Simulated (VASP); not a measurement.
These are r2SCAN meta-GGA, VASP's PBE PAW potentials (set 64) (plane waves; VASP) values and carry that method's errors.

Input for VASP

File POSCAR:
```
Cu3N
1
    3.7922449414     0.0000000000     0.0000000000
    0.0000000000     3.7922449414     0.0000000000
    0.0000000000     0.0000000000     3.7922449414
N Cu
1 3
Direct
  0.0000000000   0.0000000000   0.0000000000
  0.5000000000   0.0000000000   0.0000000000
  0.0000000000   0.0000000000   0.5000000000
  0.0000000000   0.5000000000   0.0000000000
```

**INCAR**
```
ALGO = Normal   # blocked Davidson
ISMEAR = 0   # Gaussian
EDIFF = 1E-6   # SCF stop (eV)
NSW = 60   # most ionic steps
LMIXTAU = .TRUE.
PREC = Accurate
LASPH = .TRUE.
SYSTEM = Cu3N
LWAVE = .FALSE.
SIGMA = 0.05
LREAL = .FALSE.   # projection in real space or not
EDIFFG = -0.02
ISIF = 3   # ions, shape and volume
METAGGA = R2SCAN
NELM = 100   # most electronic steps
LCHARG = .FALSE.
LMAXMIX = 4
ENCUT = 520   # plane-wave cut-off (eV)
IBRION = 2
```

KPOINTS:
```
Automatic mesh
0
Gamma
5 5 5
0 0 0
```

POTCAR, in this order: N Cu (PBE.64 set). Program: vasp_std.

Output

### OUTCAR
```
 ion  position               nearest neighbor table
   1  0.000  0.000  0.000-   2 1.90   3 1.90   4 1.90   3 1.90   4 1.90   2 1.90
   2  0.500  0.000  0.000-   1 1.90   1 1.90   4 2.68   3 2.68   4 2.68   3 2.68   3 2.68   4 2.68
                             3 2.68   4 2.68
   3  0.000  0.000  0.500-   1 1.90   1 1.90   4 2.68   2 2.68   2 2.68   4 2.68   4 2.68   4 2.68
                             2 2.68   2 2.68
   4  0.000  0.500  0.000-   1 1.90   1 1.90   3 2.68   3 2.68   2 2.68   2 2.68   3 2.68   3 2.68
                             2 2.68   2 2.68
  LATTYP: Found a simple cubic cell.
 ALAT       =     3.7922449414
 Subroutine PRICEL returns:
 Original cell was already a primitive cell.
 Subroutine GETGRP returns: Found 48 space group operations
The static configuration has the point symmetry O_h .
The dynamic configuration has the point symmetry O_h .
 Subroutine INISYM returns: Found 48 space group operations
 Subroutine IBZKPT returns following result:
 Found     10 irreducible k-points:

 Following reciprocal coordinates:
            Coordinates               Weight
  0.000000  0.000000  0.000000      1.000000
  0.200000  0.000000  0.000000      6.000000
  0.400000  0.000000  0.000000      6.000000
  0.200000  0.200000  0.000000     12.000000
  0.400000  0.200000  0.000000     24.000000
  0.400000  0.400000  0.000000     12.000000
  0.200000  0.200000  0.200000      8.000000
  0.400000  0.200000  0.200000     24.000000
  0.400000  0.400000  0.200000     24.000000
  0.400000  0.400000  0.400000      8.000000
   k-points           NKPTS =     10   k-points in BZ     NKDIM =     10   number of bands    NBANDS=     23
   number of dos      NEDOS =    301   number of ions     NIONS =      4
   total plane-waves  NPLWV =  21952
   dimension x,y,z NGX =    28 NGY =   28 NGZ =   28
   dimension x,y,z NGXF=    56 NGYF=   56 NGZF=   56
   ions per type =               1   3
   PREC   = accura    normal or accurate (medium, high low for compatibility)
   ISTART =      0    job   : 0-new  1-cont  2-samecut
   ICHARG =      2    charge: 1-file 2-atom 10-const
   ISPIN  =      1    spin polarized calculation?
   LNONCOLLINEAR =      F non collinear calculations
   LSORBIT =      F    spin-orbit coupling
   INIWAV =      1    electr: 0-lowe 1-rand  2-diag
   ENCUT  =  520.0 eV  38.22 Ry    6.18 a.u.   7.05  7.05  7.05*2*pi/ulx,y,z
   NELM   =    100;   NELMIN=  2; NELMDL= -5     # of ELM steps
   EDIFF  = 0.1E-05   stopping-criterion for ELM
   LREAL  =      F    real-space projection
   NLSPLINE    = F    spline interpolate recip. space projectors
   LMAXMIX     =    4 max onsite mixed and CHGCAR
   VOSKOWN=      0    Vosko Wilk Nusair interpolation
   EDIFFG = -.2E-01   stopping-criterion for IOM
   NSW    =     60    number of steps for IOM
   NBLOCK =      1;   KBLOCK =     60    inner block; outer block
   IBRION =      2    ionic relax: 0-MD 1-quasi-New 2-CG
   NFREE  =      1    steps in history (QN), initial steepest desc. (CG)
   ISIF   =      3    stress and relaxation
   ISYM   =      2    0-nonsym 1-usesym 2-fastsym
   TEIN   =    0.0    initial temperature
   TEBEG  =    0.0;   TEEND  =   0.0 temperature during run
   SMASS  =  -3.00    Nose mass-parameter (am)
   PSTRESS=    0.0 pullay stress
   NELECT =      38.0000    total number of electrons
   EFERMI =   0.00;   METHOD = LEGACY
   ISMEAR =     0;   SIGMA  =   0.05  broadening in eV -4-tet -1-fermi 0-gaus
   IALGO  =     38    algorithm
   LDIAG  =      T    sub-space diagonalisation (order eigenvalues)
   IMIX   =      4    mixing-type and parameters
     AMIX     =   0.40;   BMIX     =  1.00
     AMIX_MAG =   1.60;   BMIX_MAG =  1.00
     AMIN     =   0.10
   METAGGA = R2SCAN    functional components
   VOSKOWN =     0    Vosko Wilk Nusair interpolation
   LHFCALC =     F    Hartree Fock is set to
   LHFONE  =     F    Hartree Fock one center treatment
...
```

File OSZICAR:
```
       N       E                     dE             d eps       ncg     rms          rms(c)
DAV:   1     0.267452368319E+03    0.26745E+03   -0.18029E+04   460   0.266E+03
DAV:   2    -0.171506399172E+02   -0.28460E+03   -0.27665E+03   460   0.418E+02
DAV:   3    -0.511362649091E+02   -0.33986E+02   -0.33294E+02   670   0.180E+02
DAV:   4    -0.523093295192E+02   -0.11731E+01   -0.11668E+01   674   0.359E+01
DAV:   5    -0.523196755756E+02   -0.10346E-01   -0.10345E-01   684   0.361E+00    0.156E+01
DAV:   6    -0.436022448894E+02    0.87174E+01   -0.64751E+01   517   0.189E+02    0.115E+01
DAV:   7    -0.406628944160E+02    0.29394E+01   -0.15462E+01   544   0.943E+01    0.270E+00
DAV:   8    -0.407371809941E+02   -0.74287E-01   -0.86343E-01   693   0.124E+01    0.145E+00
DAV:   9    -0.407016384186E+02    0.35543E-01   -0.87602E-02   578   0.370E+00    0.444E-01
DAV:  10    -0.407080515616E+02   -0.64131E-02   -0.13305E-01   503   0.533E+00    0.189E-01
DAV:  11    -0.407276828060E+02   -0.19631E-01   -0.82845E-03   628   0.918E-01    0.207E-01
DAV:  12    -0.407337064301E+02   -0.60236E-02   -0.11077E-02   558   0.165E+00    0.865E-02
DAV:  13    -0.407335524852E+02    0.15394E-03   -0.18381E-03   662   0.600E-01    0.405E-02
DAV:  14    -0.407337454232E+02   -0.19294E-03   -0.27921E-04   597   0.161E-01    0.128E-02
DAV:  15    -0.407337381818E+02    0.72415E-05   -0.24530E-05   627   0.485E-02    0.569E-03
DAV:  16    -0.407337474958E+02   -0.93140E-05   -0.12647E-05   572   0.508E-02    0.400E-03
DAV:  17    -0.407337472732E+02    0.22252E-06   -0.61292E-07   328   0.118E-02
   1 F= -.40733747E+02 E0= -.40733747E+02  d E =-.407337E+02
```

File OUTCAR:
```
------------------------ aborting loop because EDIFF is reached ----------------------------------------
  FORCE on cell =-STRESS in cart. coord.  units (eV):
  Direction    XX          YY          ZZ          XY          YZ          ZX
  --------------------------------------------------------------------------------------
  Total        0.0312954      0.0312954      0.0312954     -0.0000000     -0.0000000      0.0000000
  in kB        0.9193936      0.9193936      0.9193936     -0.0000000     -0.0000000      0.0000000
  external PRESSURE =       0.9193936 kB  Pullay stress =       0.0000000 kB
  volume of cell :       54.54
      direct lattice vectors                 reciprocal lattice vectors
     3.792244941  0.000000000  0.000000000     0.263696047  0.000000000  0.000000000
     0.000000000  3.792244941  0.000000000     0.000000000  0.263696047  0.000000000
     0.000000000  0.000000000  3.792244941     0.000000000  0.000000000  0.263696047
 POSITION                                       TOTAL-FORCE (eV/Angst)
 -----------------------------------------------------------------------------------
      0.00000      0.00000      0.00000         0.000000      0.000000      0.000000
      1.89612      0.00000      0.00000         0.000000      0.000000      0.000000
      0.00000      0.00000      1.89612         0.000000      0.000000      0.000000
      0.00000      1.89612      0.00000         0.000000      0.000000      0.000000
 -----------------------------------------------------------------------------------
    total drift:                                0.000000      0.000000     -0.000000
  FREE ENERGIE OF THE ION-ELECTRON SYSTEM (eV)
  ---------------------------------------------------
  free  energy   TOTEN  =       -40.7337472732 eV

  energy  without entropy=      -40.7337472732  energy(sigma->0) =      -40.73374727

 reached required accuracy - stopping structural energy minimisation
```
(Selected blocks of OUTCAR.)

The structure was generated: Cu3N was put into the ReO3 type (Pm-3m), which need not be its known phase. It was relaxed first, which changed the volume by +23 %. The start is the result of an earlier pass.
